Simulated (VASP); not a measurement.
Computed with PBE GGA + U (Dudarev), VASP's PBE PAW potentials (set 64) (plane waves; VASP 6.6.1).

A VASP calculation is set up with these files.

**KPOINTS**
```
Automatic mesh
0
G
7 7 7
```

**INCAR**
```
ALGO = Normal
EDIFF = 1E-6
ENCUT = 400
GGA = PE
ISIF = 2
ISMEAR = -1
ISPIN = 2
LASPH = .TRUE.
LCHARG = .FALSE.
LDAU = .TRUE.
LDAUJ = 0 0
LDAUL = 2 -1
LDAUTYPE = 2
LDAUU = 8.0 0
LMAXMIX = 4
LORBIT = 11
LREAL = .FALSE.
LWAVE = .FALSE.
MAGMOM = 4.0 -4.0 0.0 0.0
NELM = 100
PREC = Accurate
SIGMA = 0.02
SYSTEM = FeO
```

### POSCAR
```
FeO
8.6877120
  0.5000000000   0.2500000000   0.2500000000
  0.2500000000   0.5000000000   0.2500000000
  0.2500000000   0.2500000000   0.5000000000
Fe O
2 2
direct
  0.0000000000   0.0000000000   0.0000000000
  0.5000000000   0.5000000000   0.5000000000
  0.2500000000   0.2500000000   0.2500000000
  0.7500000000   0.7500000000   0.7500000000
```

POTCAR, in this order: Fe O (PBE.64 set). Program: vasp_std.

**Question.** What will the output report for the number of irreducible k-points (NKPTS), largest plane-wave count, number of space-group operations, FFT grid (NGX, NGY, NGZ)?

**Answer.** 
| Quantity | Value |
|---|---|
| number of irreducible k-points (NKPTS) | 44 |
| largest plane-wave count | 755 |
| number of space-group operations | 12 |
| FFT grid (NGX, NGY, NGZ) | 36 × 36 × 36 |

The structure is a typed FeO crystal. The cell was not relaxed at this level. The k-mesh is coarse (spacing up to 0.34 per Å, 2π included), which matters for computed energies and gaps; the counts above are fixed by the setup and have no convergence error. The run is one of a series of settings (LDAU = .TRUE., LDAUJ = 0 0, LDAUL = 2 -1, LDAUTYPE = 2, LDAUU = 8.0 0 against the base run), some of them coarse on purpose. A gapless solution with U can be a metastable orbital state.
